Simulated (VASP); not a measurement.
Wanted: the native input for a VASP 6.6.1 run.

```yaml
Task: density of states
Functional: PBE
Potentials_or_basis: VASP PAW PBE potentials, release 64 (O, I, Ce)
Cutoff: 520 eV
k_mesh: 5 × 5 × 5
Occupations: fermi-dirac, width 0.1 eV
Spin: no spin polarisation
Dipole_correction: no
k_mesh_for_the_DOS: 8 × 8 × 8
Occupations_for_the_DOS: tetrahedron
Further_INCAR_settings: ALGO = Normal; EDIFF = 1e-06; NBANDS = 32
```

Ce3IO:

```
O I Ce
1.0
     5.05957    0.00000    0.00000
     0.00000    5.05957    0.00000
     0.00000    0.00000    5.05957
O I Ce
1 1 3
Cartesian
  0.0000 0.0000 0.0000
  2.5298 2.5298 2.5298
  2.5298 0.0000 0.0000
  0.0000 2.5298 0.0000
  0.0000 0.0000 2.5298
```

The cell was built by a generator and needn't be a form met in nature.

One way to write it, as run:

POSCAR

```
Ce3IO
1.0
    5.0595700000      0.0000000000      0.0000000000
    0.0000000000      5.0595700000      0.0000000000
    0.0000000000      0.0000000000      5.0595700000
O I Ce
1 1 3
Direct
    0.0000000000      0.0000000000      0.0000000000
    0.5000000000      0.5000000000      0.5000000000
    0.5000000000      0.0000000000      0.0000000000
    0.0000000000      0.5000000000      0.0000000000
    0.0000000000      0.0000000000      0.5000000000
```

INCAR.step1

```
SYSTEM = Ce3IO
  ALGO = Normal
  EDIFF = 1E-6
  ENCUT = 520
  GGA = PE
  ISIF = 2
  ISMEAR = -1
  LASPH = .TRUE.
  LCHARG = .TRUE.
  LMAXMIX = 6
  LREAL = .FALSE.
  LWAVE = .FALSE.
  NBANDS = 32
  NELM = 100
  PREC = Accurate
  SIGMA = 0.1
```

KPOINTS.step1

```
k-points
0
G
  5 5 5
  0 0 0
```

INCAR.step2

```
SYSTEM = Ce3IO
  ALGO = Normal
  EDIFF = 1E-6
  ENCUT = 520
  GGA = PE
  ICHARG = 11
  ISIF = 2
  ISMEAR = -5
  LASPH = .TRUE.
  LCHARG = .FALSE.
  LMAXMIX = 6
  LORBIT = 11
  LREAL = .FALSE.
  LWAVE = .FALSE.
  NBANDS = 32
  NEDOS = 1001
  NELM = 100
  PREC = Accurate
  SIGMA = 0.1
```

KPOINTS.step2

```
k-points
0
G
  8 8 8
  0 0 0
```

Potentials or basis: VASP PAW PBE potentials, release 64 (O, I, Ce).

Command:

```sh
$ cat potpaw_PBE.64/O/POTCAR potpaw_PBE.64/I/POTCAR potpaw_PBE.64/Ce/POTCAR > POTCAR
$ cp INCAR.step1 INCAR
$ cp KPOINTS.step1 KPOINTS
$ mpirun -np 1 vasp_std > vasp.out
$ cp INCAR.step2 INCAR
$ cp KPOINTS.step2 KPOINTS
$ mpirun -np 1 vasp_std > vasp.out
```

It gave:

```yaml
Valence_electrons_inside_the_program's_atomic_spheres: O 4.96; I 4.23; Ce 9.70
```

Caveat: an odd number of electrons without spin polarisation forces a metal; a magnetic or distorted state may lie lower; the run has no spin polarisation; without U or exact exchange the f levels are misplaced, which can close gaps and shift moments and volumes.

It took 5.3 min on 1 thread of Intel(R) Xeon(R) Platinum 8259CL CPU @ 2.50GHz (Skylake/Cascade Lake), on a shared host, peak memory 0.33 GiB.
